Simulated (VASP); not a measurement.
Level of theory: optB86b-vdW, VASP's PBE PAW potentials (set 64) (plane waves; VASP).

The input files of a VASP run:

**INCAR**
```
AGGAC  =  0.0
ALGO  =  Normal
EDIFF  =  1E-7
ENCUT  =  520
GGA  =  MK
ISIF  =  2
ISMEAR  =  0
LASPH  =  T
LCHARG  =  F
LMAXMIX  =  6
LREAL  =  F
LUSE_VDW  =  T
LWAVE  =  F
NELM  =  100
PARAM1  =  0.1234
PARAM2  =  1.0
PREC  =  Accurate
SIGMA  =  0.05
SYSTEM  =  Yb
```

File POSCAR:
```
Yb
3.8223930
  0.0000000000   0.7071068001   0.7071068001
  0.7071068001   0.0000000000   0.7071068001
  0.7071068001   0.7071068001   0.0000000000
Yb
1
Direct
  0.0000000000   0.0000000000   0.0000000000
```

**KPOINTS**
```
Automatic mesh
0
Gamma
9 9 9
0 0 0
```

POTCAR, in this order: Yb_2 (PBE.64 set). Program: vasp_std.

The resulting files:

### OUTCAR
```
 ion  position               nearest neighbor table
   1  0.000  0.000  0.000-
  LATTYP: Found a face centered cubic cell.
 ALAT       =     5.4056801658
 Subroutine PRICEL returns:
 Original cell was already a primitive cell.
 Subroutine GETGRP returns: Found 48 space group operations
The static configuration has the point symmetry O_h .
The dynamic configuration has the point symmetry O_h .
 Subroutine INISYM returns: Found 48 space group operations
 Subroutine IBZKPT returns following result:
 Found     35 irreducible k-points:

 Following reciprocal coordinates:
            Coordinates               Weight
  0.000000  0.000000  0.000000      1.000000
  0.111111  0.000000  0.000000      8.000000
  0.222222  0.000000  0.000000      8.000000
  0.333333  0.000000  0.000000      8.000000
  0.444444  0.000000  0.000000      8.000000
  0.111111  0.111111  0.000000      6.000000
  0.222222  0.111111  0.000000     24.000000
  0.333333  0.111111  0.000000     24.000000
  0.444444  0.111111  0.000000     24.000000
 -0.444444  0.111111  0.000000     24.000000
 -0.333333  0.111111  0.000000     24.000000
 -0.222222  0.111111  0.000000     24.000000
 -0.111111  0.111111  0.000000     12.000000
  0.222222  0.222222  0.000000      6.000000
  0.333333  0.222222  0.000000     24.000000
  0.444444  0.222222  0.000000     24.000000
 -0.444444  0.222222  0.000000     24.000000
 -0.333333  0.222222  0.000000     24.000000
 -0.222222  0.222222  0.000000     12.000000
  0.333333  0.333333  0.000000      6.000000
  0.444444  0.333333  0.000000     24.000000
 -0.444444  0.333333  0.000000     24.000000
 -0.333333  0.333333  0.000000     12.000000
  0.444444  0.444444  0.000000      6.000000
 -0.444444  0.444444  0.000000     12.000000
...
```

OSZICAR:
```
       N       E                     dE             d eps       ncg     rms          rms(c)
DAV:   1     0.520537595342E+01    0.52054E+01   -0.43224E+03   576   0.853E+02
DAV:   2     0.972742439279E+00   -0.42326E+01   -0.41819E+01   640   0.498E+01
DAV:   3     0.939636684471E+00   -0.33106E-01   -0.33106E-01   816   0.492E+00
DAV:   4     0.939570884978E+00   -0.65799E-04   -0.65799E-04   736   0.187E-01
DAV:   5     0.939570726206E+00   -0.15877E-06   -0.15891E-06   800   0.692E-03    0.768E+00
DAV:   6     0.929610955352E+00   -0.99598E-02   -0.13766E-03   656   0.297E-01    0.462E+00
DAV:   7     0.923604715762E+00   -0.60062E-02   -0.33885E-03   648   0.490E-01    0.526E-02
DAV:   8     0.923526504656E+00   -0.78211E-04   -0.89107E-05   608   0.809E-02    0.133E-02
DAV:   9     0.923515728231E+00   -0.10776E-04   -0.13659E-05   608   0.298E-02    0.338E-03
DAV:  10     0.923516260431E+00    0.53220E-06   -0.22893E-06   656   0.123E-02    0.267E-03
DAV:  11     0.923516231510E+00   -0.28920E-07   -0.55670E-08   568   0.222E-03
   1 F= 0.92351623E+00 E0= 0.92352814E+00  d E =-.238260E-04
```

OUTCAR:
```
------------------------ aborting loop because EDIFF is reached ----------------------------------------
  FORCE on cell =-STRESS in cart. coord.  units (eV):
  Direction    XX          YY          ZZ          XY          YZ          ZX
  --------------------------------------------------------------------------------------
  Total       -0.1950864     -0.1950864     -0.1950864      0.0000000      0.0000000     -0.0000000
  in kB       -7.9149184     -7.9149184     -7.9149184      0.0000000      0.0000000     -0.0000000
  external PRESSURE =      -7.9149184 kB  Pullay stress =       0.0000000 kB
  volume of cell :       39.49
      direct lattice vectors                 reciprocal lattice vectors
     0.000000000  2.702840083  2.702840083    -0.184990597  0.184990597  0.184990597
     2.702840083  0.000000000  2.702840083     0.184990597 -0.184990597  0.184990597
     2.702840083  2.702840083  0.000000000     0.184990597  0.184990597 -0.184990597
 POSITION                                       TOTAL-FORCE (eV/Angst)
 -----------------------------------------------------------------------------------
      0.00000      0.00000      0.00000         0.000000      0.000000      0.000000
 -----------------------------------------------------------------------------------
    total drift:                               -0.000000     -0.000000     -0.000000
  FREE ENERGIE OF THE ION-ELECTRON SYSTEM (eV)
  ---------------------------------------------------
  free  energy   TOTEN  =         0.9235162315 eV

  energy  without entropy=        0.9235400575  energy(sigma->0) =        0.92352814
```
(Selected blocks of OUTCAR.)

The 4f electrons are frozen in the core of the lanthanide potential, so the 4f levels are missing from the bands. Yb is divalent here, with a full 4f shell that carries no moment.

The compound is Yb in the fcc structure. This cell is one point of a volume scan, at 1.06 of the reference volume.
